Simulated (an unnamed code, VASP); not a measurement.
**Ni (Ni wire along [111], 7 atoms a period) in two plane-wave programs**

Wanted: the spread between two codes on one cell, functional and k mesh. The cell is taken from a series of runs on this material, whose earlier steps may have relaxed, scaled, displaced or heated it; both programs get it as it stands.

Method: plane waves, with VASP 6.6.1 beside it; PBE, in the unnamed code.

### Step 1. Set-up

The cell holds 7 atoms: 7 Ni. Its edges and angles: a = 9.289 Å, b = 9.674 Å, c = 5.687 Å, α = 90.0°, β = 90.0°, γ = 90.0°. Vacuum lies along a and b. The structure's axis is c.

### Step 2. The unnamed code: single point, PBE

The unnamed code runs on its PAW soft_1 files.

With cell and atoms fixed, the geometry can't cause a difference; cores, projectors, grids and the points listed under the comparison can.

Contents of input.yaml:

```yaml
crystal:
  lattice:
    - [9.289, 0.0, 0.0]
    - [0.0, 9.674, 0.0]
    - [0.0, 0.0, 5.6868077871]
  atoms:
    - { symbol: Ni, position: [0.5, 0.5, 0.0], spin: 0.67 }
    - { symbol: Ni, position: [0.374151871, 0.429993249, 0.330492986], spin: 0.92 }
    - { symbol: Ni, position: [0.5, 0.639672598, 0.330097011], spin: 0.92 }
    - { symbol: Ni, position: [0.625848129, 0.429993249, 0.330492986], spin: 0.92 }
    - { symbol: Ni, position: [0.374151871, 0.570006751, 0.669507014], spin: 0.92 }
    - { symbol: Ni, position: [0.5, 0.360327402, 0.669902989], spin: 0.92 }
    - { symbol: Ni, position: [0.625848129, 0.570006751, 0.669507014], spin: 0.92 }
magnetization:
  spin_polarized: true
kpoints:
  mp_grid: { grid: [1, 1, 15] }
  band_path: { path: ["Γ", Z], npoints: 90 }
scf:
  occupations: { method: fermi_dirac, width: 0.05 }
hamiltonian:
  xc: pbe
  pseudopotentials: { kind: paw, paw: { folder: soft_1 } }
output:
  dos: { e_range: [-5, 4] }
  write_potential: true
  write_density: true
  volumetric_format: npy
```

Started as:

```sh
> dft run input.yaml --threads 4 --pin off --max-ram 16384MiB --backend cpu --events-out ev --progress --plain --runs-dir out
```

Numbers of over 12 decimals in the logs are rounded to 6 here.

Output:

```text
Engine: dft, aarch64-unknown-linux-gnu
Pseudopotentials: kind: paw
Pseudopotential: Ni, paw, valence charge 18, recommended cutoff 420 eV (normal), soft_1/Ni.paw
Functional definition: PBE
  parameter kappa = 0.804
  parameter beta = 0.066725
  exchange = pbe_x(kappa = kappa, mu = beta*pi^2/3)
  correlation = pbe_c(beta = beta)
Crystal: 7 atoms, lattice volume = 511.027 Å³
Basis set: ecut = 420 eV, 10037 PW (Γ)
Bands: 80, of which v1, the nominal top of the filled ones, is band 63 counted from 1 (62 counted from 0)
Symmetry: 4 space group operations
Space group: P2/m (ITA 10), of the structure as read, at distance tolerance 8.0e-5 Å
Magnetic group: BNS 10.42 (UNI 49), of the structure as read, at distance tolerance 8.0e-5 Å
k-points: 8 of 15
Non-local potential: Ni, projectors of the file, l = 0: 3, l = 1: 2, l = 2: 3, l = 3: 1
PAW form: soft (Blöchl's): semilocal exchange-correlation on the pseudo side does not see the compensation charge
PAW one-centre angular grid: Ni, 590 points (default); XC on 64 Gauss nodes
Initial density: superposition of atomic densities (neutral atoms: chi_scale 0, normalization atom)
Starting moments: Σ|m| = 6.19 μB on 7 of 7 sites
Initial wavefunctions: pseudopotential atomic-orbital guess
Functional: x = pbe(κ = 0.804, μ = 0.219515), c = pbe(β = 0.066725)
SCF iter   1: F=—  HF=-40858.847716 eV  |F-HF|=—  |Δ(HF+E_count)|=         —  Δρ=2.61e-2 (↑2.61e-2 ↓1.72e-2)  dr2=1.67e1  dr2_m=7.76e-1  M=7.065 μB ∫|m|=7.213 μB  β_m=0.30  ethr=3.10e-3  ⟨swp⟩=8.3  Hψ=6115  notcnv=0  defer=27
Mixer restart at iter 1: flushing history
preconditioner: auto → LDOS  [metal: Δε(μ)=0.058 eV  Ē_g=5.528 eV  σ=0.050 eV  W_gap=0.28  n_scr=78 (ndim 8)  ℏωp=13.7 eV  f_vac=0.684  D(μ)=14.72/eV (n_scr^D=92)]
spin=Collinear: LDOS preconditioning applied to the charge; magnetization (m = ρ↑ − ρ↓) channel mixes plain (no charge-response kernel on spin).
SCF iter   2: F=—  HF=-40860.613002 eV  |F-HF|=—  |Δ(HF+E_count)|=    1.77e0  Δρ=1.86e-2 (↑1.86e-2 ↓1.10e-2)  dr2=4.01e0  dr2_m=6.41e-1  M=7.476 μB ∫|m|=7.676 μB  β_m=0.44  ethr=3.10e-3  ⟨swp⟩=3.0  Hψ=2316  notcnv=0  defer=96
SCF iter   3: F=—  HF=-40865.032772 eV  |F-HF|=—  |Δ(HF+E_count)|=    4.42e0  Δρ=5.73e-3 (↑3.86e-3 ↓5.73e-3)  dr2=1.26e-1  dr2_m=7.19e-2  M=7.490 μB ∫|m|=7.811 μB  β_m=0.53  ethr=3.10e-3  ⟨swp⟩=3.1  Hψ=2167  notcnv=0  defer=92
SCF iter   4: F=—  HF=-40866.038340 eV  |F-HF|=—  |Δ(HF+E_count)|=    1.01e0  Δρ=6.30e-3 (↑1.53e-3 ↓6.30e-3)  dr2=1.59e-1  dr2_m=4.99e-2  M=7.073 μB ∫|m|=7.452 μB  β_m=0.61  ethr=1.00e-4  ⟨swp⟩=3.1  Hψ=2236  notcnv=0  defer=94
SCF iter   5: F=—  HF=-40866.270435 eV  |F-HF|=—  |Δ(HF+E_count)|=   2.32e-1  Δρ=2.61e-3 (↑2.47e-3 ↓2.61e-3)  dr2=9.50e-3  dr2_m=2.86e-2  M=7.041 μB ∫|m|=7.444 μB  β_m=0.81  ethr=1.00e-4  ⟨swp⟩=2.3  Hψ=2029  notcnv=0  defer=94
SCF iter   6: F=—  HF=-40866.368457 eV  |F-HF|=—  |Δ(HF+E_count)|=   9.80e-2  Δρ=2.54e-3 (↑7.85e-4 ↓2.54e-3)  dr2=2.17e-2  dr2_m=8.44e-3  M=6.887 μB ∫|m|=7.294 μB  β_m=0.80  ethr=7.54e-6  ⟨swp⟩=2.7  Hψ=2814  notcnv=0  defer=102
SCF iter   7: F=—  HF=-40866.370727 eV  |F-HF|=—  |Δ(HF+E_count)|=   2.27e-3  Δρ=7.45e-4 (↑4.84e-4 ↓7.45e-4)  dr2=4.11e-3  dr2_m=3.98e-4  M=6.874 μB ∫|m|=7.280 μB  β_m=0.63  ethr=7.54e-6  ⟨swp⟩=2.0  Hψ=2410  notcnv=0  defer=102
SCF iter   8: F=—  HF=-40866.369769 eV  |F-HF|=—  |Δ(HF+E_count)|=   9.59e-4  Δρ=1.51e-4 (↑1.51e-4 ↓1.32e-4)  dr2=6.52e-5  dr2_m=8.01e-5  M=6.876 μB ∫|m|=7.281 μB  β_m=0.81  ethr=3.26e-6  ⟨swp⟩=2.0  Hψ=2373  notcnv=0  defer=102
SCF iter   9: F=—  HF=-40866.369793 eV  |F-HF|=—  |Δ(HF+E_count)|=   2.40e-5  Δρ=4.22e-5 (↑2.44e-5 ↓4.22e-5)  dr2=1.12e-5  dr2_m=2.87e-6  M=6.872 μB ∫|m|=7.274 μB  β_m=0.83  ethr=5.18e-8  ⟨swp⟩=2.0  Hψ=2052  notcnv=0  defer=102
SCF iter  10: F=—  HF=-40866.369794 eV  |F-HF|=—  |Δ(HF+E_count)|=   8.65e-7  Δρ=1.80e-5 (↑5.90e-6 ↓1.80e-5)  dr2=1.72e-6  dr2_m=3.82e-7  M=6.871 μB ∫|m|=7.272 μB  β_m=0.92  ethr=8.87e-9  ⟨swp⟩=2.0  Hψ=1846  notcnv=0  defer=102
SCF iter  11: F=—  HF=-40866.369794 eV  |F-HF|=—  |Δ(HF+E_count)|=   5.99e-7  Δρ=1.00e-5 (↑4.38e-6 ↓1.00e-5)  dr2=8.55e-7  dr2_m=6.74e-8  M=6.871 μB ∫|m|=7.272 μB  β_m=0.82  ethr=1.37e-9  ⟨swp⟩=2.1  Hψ=1873  notcnv=0  defer=102
SCF iter  12: F=—  HF=-40866.369794 eV  |F-HF|=—  |Δ(HF+E_count)|=   1.30e-7  Δρ=4.78e-6 (↑2.30e-6 ↓4.78e-6)  dr2=1.79e-7  dr2_m=2.83e-8  M=6.870 μB ∫|m|=7.271 μB  β_m=0.81  ethr=6.79e-10  ⟨swp⟩=2.0  Hψ=1846  notcnv=0  defer=102
SCF iter  13: F=—  HF=-40866.369794 eV  |F-HF|=—  |Δ(HF+E_count)|=  1.46e-10  Δρ=1.93e-6 (↑1.03e-6 ↓1.93e-6)  dr2=1.93e-8  dr2_m=5.42e-9  M=6.870 μB ∫|m|=7.271 μB  β_m=0.90  ethr=1.42e-10  ⟨swp⟩=2.0  Hψ=1852  notcnv=0  defer=102
SCF iter  14: F=-40866.369794 eV  HF=-40866.369794 eV  |F-HF|=5.60e-8  |Δ(HF+E_count)|=   9.84e-9  Δρ=3.38e-6 (↑7.45e-7 ↓3.38e-6)  dr2=5.81e-8  dr2_m=9.47e-9  M=6.871 μB ∫|m|=7.271 μB  ethr=1.53e-11  ⟨swp⟩=11.5  Hψ=5382  notcnv=0
SCF 1 converged in 14 iterations: F = -40866.369794 eV  dr2 = 5.81e-8
  greatest PAW one-centre occupation: 1.001 electrons in one spin orbital (limit 2), on the Ni atom at site 6 (counted from 0), in its partial waves of l = 1
WARN: The output density's exchange-correlation potential varies sharply where the density is thin. Do not read a vacuum level from v_tot or v_xc, or from such a field of the output density. On a cell that repeats whose density bears no net charge and no dipole along the vacuum's axis use v_es (v_loc + v_h of the components); under efield.dipole_correction with no amplitude use v_es + v_field, which holds any externa [...]
NSCF: frozen V_eff on 91 k-points
SCF converged after 14 iterations
Magnetization: 6.8705 μB (66.4353 up, 59.5647 down)
Absolute magnetization: 7.2757 μB (∫|ρ↑−ρ↓|, with the PAW one-centre terms)
Spin contamination: 0.0596 ħ² per cell (⟨S²⟩ above its minimum at these occupations)
Per-site moments (μB) at R_I (Å): [(0.681493, 0.954079), (0.924131, 0.954789), (0.920263, 0.954079), (0.924131, 0.954789), (0.924131, 0.954789), (0.920263, 0.954079), (0.924131, 0.954789)]
Free energy (F): -40866.369794 eV
Harris-Foulkes:  -40866.369794 eV  (|F-HF|=5.60e-8)
Internal energy: -40866.267652 eV  (E = F + TS)
E sigma→0 (E₀):  -40866.318723 eV
Entropy (-TS):   -0.102142 eV (-14.592 meV/atom)
Fermi energy:    -0.831510 eV
--- Per-component energies (eV) ---
  E_band       = -4338.181655
  E_kinetic    = 2366.798899
  E_local      = -72091.904919  (includes V_loc(G=0)·N_el)
  E_nonlocal   = -792.974999
  E_hartree    = 35714.824461
  E_xc         = -772.454006
  E_vxc        = -994.847638  (∫ρ·V_xc dr)
  E_paw        = -11631.041209  (= ΣΔE_a)
  E_vpaw       = -4254.952008  (= ΣTr[D̂ρ^β])
  E_aug_tail   = 0.006045  (compensation charges beyond the density's cutoff)
  E_ewald      = 6340.478076
  E_smearing   = -0.102142  (= −TS)
  E_closure    = 0.000000  (closes the sum)
  Σ components = -40866.369794   (vs F -40866.369794, Δ=0.00e0)
--- Band table (eV; the first three rows and the last of 16) ---
  k-point 0 ↑: bands = [... 59 lower, -1.7965, -1.7940, -1.7062, -1.6459, -1.6443, -1.4649, -1.4558, -0.3328, ... 13 higher]
  k-point 1 ↑: bands = [... 59 lower, -1.7902, -1.7878, -1.7072, -1.6475, -1.6458, -1.4524, -1.4432, -0.6446, ... 13 higher]
  k-point 2 ↑: bands = [... 59 lower, -1.7722, -1.7701, -1.7101, -1.6494, -1.6477, -1.4135, -1.4039, -1.0055, ... 13 higher]
  k-point 7 ↓: bands = [... 59 lower, -0.8556, -0.7438, -0.7353, -0.5611, -0.4789, -0.4734, -0.0125, 0.0009, ... 13 higher]
```

Run time: 61 s. Hardware: 4 threads of Arm Neoverse V2, shared host; peak memory 3.3 GiB.

Reading the cycles: dr2 is the Hartree energy of the density residual (eV), the measure of convergence; HF is the Harris–Foulkes estimate of the energy, which meets the free energy F at convergence.

### Step 3. VASP: single point, PBE

The same cell, functional, mesh and smearing now go to VASP, with its own data sets.

Lines of VASP's logs that name or quote its potential files are left out.

Contents of INCAR:

```
SYSTEM = Ni
PREC = Accurate
ENCUT = 520
EDIFF = 1E-06
NELM = 200
ISMEAR = -1
SIGMA = 0.05
LREAL = .FALSE.
ALGO = Normal
GGA = PE
NBANDS = 50
ISPIN = 2
MAGMOM = 0.68 0.92 0.92 0.92 0.92 0.92 0.92
LASPH = .TRUE.
LMAXMIX = 4
LORBIT = 11
LWAVE = .FALSE.
LCHARG = .FALSE.
ISIF = 2
GGA_COMPAT = .FALSE.
KPAR = 2
```

Contents of POSCAR:

```
Ni
1.0
    9.2890000000      0.0000000000      0.0000000000
    0.0000000000      9.6740000000      0.0000000000
    0.0000000000      0.0000000000      5.6868077871
Ni
7
Direct
    0.5000000000      0.5000000000      0.0000000000
    0.3741518710      0.4299932490      0.3304929860
    0.5000000000      0.6396725980      0.3300970110
    0.6258481290      0.4299932490      0.3304929860
    0.3741518710      0.5700067510      0.6695070140
    0.5000000000      0.3603274020      0.6699029890
    0.6258481290      0.5700067510      0.6695070140
```

Contents of KPOINTS:

```
Automatic mesh
0
Gamma
1 1 15
0 0 0
```

PAW data sets: Ni (PBE family, release 64).

Started as:

```sh
> mpirun -np 2 vasp_std
```

Output:

```text
[banner, memory and clock lines left out]
running    2 mpi-ranks, on    1 nodes
 distrk:  each k-point on    1 cores,    2 groups
 distr:  one band on    1 cores,    1 groups

 POSCAR found type information on POSCAR Ni
 POSCAR found :  1 types and       7 ions
 LDA part: xc-table for (Slater+PW92), standard interpolation
 POSCAR, INCAR and KPOINTS ok, starting setup
 FFT: planning ... GRIDC
 FFT: planning ... GRID_SOFT
 FFT: planning ... GRID
 WAVECAR not read
 entering main loop
       N       E                     dE             d eps       ncg     rms          rms(c)
DAV:   1     0.400257526108E+03    0.40026E+03   -0.26182E+04  1600   0.117E+03
DAV:   2    -0.115543010894E+02   -0.41181E+03   -0.38776E+03  1612   0.275E+02
DAV:   3    -0.305986572938E+02   -0.19044E+02   -0.18432E+02  1830   0.808E+01
DAV:   4    -0.308948263513E+02   -0.29617E+00   -0.29540E+00  1866   0.116E+01
DAV:   5    -0.309002092908E+02   -0.53829E-02   -0.53823E-02  2362   0.105E+00    0.193E+01
DAV:   6    -0.304167720973E+02    0.48344E+00   -0.35940E+01  1682   0.701E+01    0.342E+01
DAV:   7    -0.303632151202E+02    0.53557E-01   -0.28437E+01  1770   0.721E+01    0.195E+01
DAV:   8    -0.270363122104E+02    0.33269E+01   -0.64200E+00  1846   0.327E+01    0.880E+00
DAV:   9    -0.267185466714E+02    0.31777E+00   -0.17297E+00  2210   0.207E+01    0.362E+00
DAV:  10    -0.267520843232E+02   -0.33538E-01   -0.97695E-01  1696   0.128E+01    0.307E+00
DAV:  11    -0.267047064383E+02    0.47378E-01   -0.15624E-01  1730   0.738E+00    0.752E-01
DAV:  12    -0.267190512610E+02   -0.14345E-01   -0.58421E-02  1976   0.457E+00    0.214E+00
DAV:  13    -0.267044800806E+02    0.14571E-01   -0.31080E-02  1640   0.442E+00    0.573E-01
DAV:  14    -0.267059648118E+02   -0.14847E-02   -0.10675E-02  1654   0.134E+00    0.371E-01
[...]
DAV:  20    -0.267088538318E+02   -0.18405E-03   -0.18577E-05  1684   0.812E-02    0.328E-02
DAV:  21    -0.267091367278E+02   -0.28290E-03   -0.25911E-05  1750   0.891E-02    0.155E-02
DAV:  22    -0.267092848804E+02   -0.14815E-03   -0.11166E-05  1664   0.306E-02    0.101E-02
DAV:  23    -0.267093617577E+02   -0.76877E-04   -0.42590E-06  1452   0.131E-02    0.592E-03
DAV:  24    -0.267093947134E+02   -0.32956E-04   -0.22832E-06  1402   0.919E-03    0.512E-03
DAV:  25    -0.267094068229E+02   -0.12110E-04   -0.14262E-06  1282   0.130E-02    0.330E-03
DAV:  26    -0.267094083444E+02   -0.15215E-05   -0.58031E-07  1196   0.830E-03    0.169E-03
DAV:  27    -0.267094083829E+02   -0.38426E-07   -0.15654E-07  1128   0.394E-03
   1 F= -.26709408E+02 E0= -.26657481E+02  d E =-.103854E+00  mag=     6.7625
```

Hardware: 2 MPI ranks of Intel Xeon Platinum 8488C (Sapphire Rapids), shared host.

From OUTCAR (step 3):

```text
ion  position               nearest neighbor table
   1  0.500  0.500  0.000-   3 2.31   6 2.31   4 2.31   5 2.31   2 2.31   7 2.31
   2  0.374  0.430  0.330-   1 2.31   4 2.34   3 2.34   6 2.36   5 2.36
   3  0.500  0.640  0.330-   1 2.31   2 2.34   4 2.34   5 2.36   7 2.36
   4  0.626  0.430  0.330-   1 2.31   2 2.34   3 2.34   6 2.36   7 2.36
   5  0.374  0.570  0.670-   1 2.31   7 2.34   6 2.34   3 2.36   2 2.36
   6  0.500  0.360  0.670-   1 2.31   5 2.34   7 2.34   2 2.36   4 2.36
   7  0.626  0.570  0.670-   1 2.31   5 2.34   6 2.34   3 2.36   4 2.36

  LATTYP: Found a simple orthorhombic cell.
 ALAT       =     5.6868077871
 B/A-ratio  =     1.6334295703
 C/A-ratio  =     1.7011301177

 Subroutine GETGRP returns: Found  4 space group operations
 (whereof  4 operations were pure point group operations)

The static configuration has the point symmetry C_2h.

 Found      8 irreducible k-points:

   k-points           NKPTS =      8   k-points in BZ     NKDIM =      8   number of bands    NBANDS=     50

   dimension x,y,z NGX =    70 NGY =   72 NGZ =   42
   dimension x,y,z NGXF=   140 NGYF=  144 NGZF=   84

   ENCUT  =  520.0 eV  38.22 Ry    6.18 a.u.  17.27 17.99 10.57*2*pi/ulx,y,z

   NELECT =      70.0000    total number of electrons

 k-points in reciprocal lattice and weights: Automatic mesh
   0.00000000  0.00000000  0.00000000       0.067
   0.00000000  0.00000000  0.06666667       0.133
   0.00000000  0.00000000  0.13333333       0.133
   0.00000000  0.00000000  0.20000000       0.133
   0.00000000  0.00000000  0.26666667       0.133
   0.00000000  0.00000000  0.33333333       0.133
   0.00000000  0.00000000  0.40000000       0.133
   0.00000000  0.00000000  0.46666667       0.133

 average (electrostatic) potential at core
       1 -93.1783       2 -93.2770       3 -93.2729       4 -93.2770       5 -93.2770
       6 -93.2729       7 -93.2770

 E-fermi :  -2.0989

 spin component 1
 k-point     1 :       0.0000    0.0000    0.0000
  band No.  band energies     occupation
    ...
     34      -2.9541      1.00000
     35      -2.8935      1.00000
     36      -2.8919      1.00000
     37      -2.7002      0.99999
     38      -2.6907      0.99999
     39      -1.5576      0.00002
     40      -1.2032      0.00000
     41      -0.2266      0.00000
     42      -0.0032      0.00000
     43       0.2632      0.00000
    ...

 k-point     2 :       0.0000    0.0000    0.0667
  band No.  band energies     occupation
    ...
     34      -2.9551      1.00000
     35      -2.8951      1.00000
     36      -2.8935      1.00000
     37      -2.6876      0.99999
     38      -2.6780      0.99999
     39      -1.8747      0.01118
     40      -0.8389      0.00000
     41      -0.1920      0.00000
     42       0.0092      0.00000
     43       0.2726      0.00000
    ...

 k-point     3 :       0.0000    0.0000    0.1333
  band No.  band energies     occupation
    ...
     35      -2.8974      1.00000
     36      -2.8958      1.00000
     37      -2.6483      0.99998
     38      -2.6383      0.99998
     39      -2.2412      0.94517
     40      -0.4120      0.00000
     41      -0.0082      0.00000
     42       0.0456      0.00000
     43       0.2936      0.00000
     44       0.9524      0.00000
    ...

 k-point     4 :       0.0000    0.0000    0.2000
  band No.  band energies     occupation
    ...
     35      -2.8892      1.00000
     36      -2.8875      1.00000
     37      -2.5756      0.99993
     38      -2.5650      0.99991
     39      -2.5150      0.99976
     40      -0.2239      0.00000
     41       0.0701      0.00000
     42       0.2474      0.00000
     43       0.4742      0.00000
     44       0.4904      0.00000
    ...

 k-point     5 :       0.0000    0.0000    0.2667
  band No.  band energies     occupation
    ...
     35      -2.8566      1.00000
     36      -2.8551      1.00000
     37      -2.6885      0.99999
     38      -2.4589      0.99925
     39      -2.4477      0.99907
     40      -0.1371      0.00000
     41      -0.1033      0.00000
     42      -0.1014      0.00000
     43       0.2901      0.00000
     44       0.5245      0.00000
    ...

 k-point     6 :       0.0000    0.0000    0.3333
  band No.  band energies     occupation
    ...
     35      -2.8158      1.00000
     36      -2.8147      1.00000
     37      -2.7838      1.00000
     38      -2.2939      0.98015
     39      -2.2823      0.97511
     40      -0.5330      0.00000
     41      -0.5150      0.00000
     42       0.0100      0.00000
     43       0.3591      0.00000
     44       0.5936      0.00000
    ...

  Total        0.2584547      0.1684709      0.1562803      0.0000000      0.0084224      0.0000000
  in kB        0.8103105      0.5281920      0.4899718      0.0000000      0.0264060      0.0000000
  external PRESSURE =       0.6094914 kB  Pullay stress =       0.0000000 kB

  energy-cutoff  :      520.00
  volume of cell :      511.03
      direct lattice vectors                 reciprocal lattice vectors
     9.289000000  0.000000000  0.000000000     0.107654215  0.000000000  0.000000000
     0.000000000  9.674000000  0.000000000     0.000000000  0.103369857  0.000000000
     0.000000000  0.000000000  5.686807787     0.000000000  0.000000000  0.175845578

 POSITION                                       TOTAL-FORCE (eV/Angst)
 -----------------------------------------------------------------------------------
      4.64450      4.83700      0.00000        -0.000000      0.000000      0.000000
      3.47550      4.15975      1.87945        -0.006111     -0.004196     -0.001708
      4.64450      6.18819      1.87720        -0.000000      0.009176     -0.002678
      5.81350      4.15975      1.87945         0.006111     -0.004196     -0.001708
      3.47550      5.51425      3.80736        -0.006111      0.004196      0.001708
      4.64450      3.48581      3.80961        -0.000000     -0.009176      0.002678
      5.81350      5.51425      3.80736         0.006111      0.004196      0.001708
 -----------------------------------------------------------------------------------
    total drift:                                0.000000      0.000000      0.000000

  FREE ENERGIE OF THE ION-ELECTRON SYSTEM (eV)
  ---------------------------------------------------
  free  energy   TOTEN  =       -26.7094083829 eV

  energy  without entropy=      -26.6055544800  energy(sigma->0) =      -26.65748143

 total charge
# of ion       s       p       d       tot
------------------------------------------
    1        0.557   0.398   8.344   9.300
    2        0.499   0.281   8.354   9.134
    3        0.499   0.281   8.354   9.134
    4        0.499   0.281   8.354   9.134
    5        0.499   0.281   8.354   9.134
    6        0.499   0.281   8.354   9.134
    7        0.499   0.281   8.354   9.134
--------------------------------------------------
tot          3.551   2.086  58.468  64.104

 magnetization (x)
# of ion       s       p       d       tot
------------------------------------------
    1       -0.010  -0.020   0.667   0.638
    2        0.028   0.005   0.883   0.917
    3        0.028   0.005   0.880   0.913
    4        0.028   0.005   0.883   0.917
    5        0.028   0.005   0.883   0.917
    6        0.028   0.005   0.880   0.913
    7        0.028   0.005   0.883   0.917
--------------------------------------------------
tot          0.160   0.012   5.960   6.131

[... 6 further parts left out ...]
```

The magnetic state follows from one typed start and may not be the lowest.

### Step 4. Comparison

Known differences besides the potentials themselves: VASP starts from the moments at which the unnamed code ended; the data sets hold 126 valence electrons in the unnamed code (on its PAW soft_1 files) and 70 in VASP; the cutoff is 420 eV in the unnamed code and 520 eV in VASP; site moments are counted in spheres of each program's own size. Total energies have different zeros and are not compared.

Compared:

```csv
quantity,unnamed code,VASP,difference
total moment (μB),6.87,6.76,+0.11
moment on Ni2 (μB),0.92,0.92,+0.01
moment on Ni4 (μB),0.92,0.92,+0.01
moment on Ni7 (μB),0.92,0.92,+0.01
moment on Ni5 (μB),0.92,0.92,+0.01
moment on Ni6 (μB),0.92,0.91,+0.01
moment on Ni3 (μB),0.92,0.91,+0.01
moment on Ni1 (μB),0.68,0.64,+0.04
```

### Step 5. Results

```yaml
difference_in_total_moment_single_point_pbe: 0.11 μB
```

**Reading.** The difference in total moment is 0.11 μB (single point, PBE). The data sets hold unlike numbers of valence electrons (126 in the unnamed code and 70 in VASP), so part of the differences may come from the potentials. Such differences can come from data sets, numerical settings and the points named under the comparisons, not from the functional's error against experiment.

[Lines on the potential files, build, host, timing and source positions are cut from VASP's logs without a mark.]

[Logs are printed without paths, hosts, clocks, repeated set-up lines and the standing remarks that a program may print on its own settings, such as how far it seeks lower states.]

[Hosts, paths, dates, database ids (printed as entryN), source tags and the programs' standing remarks are cut or masked in the printed files.]

[VASP runs that did not converge can be left out without a line of their own.]
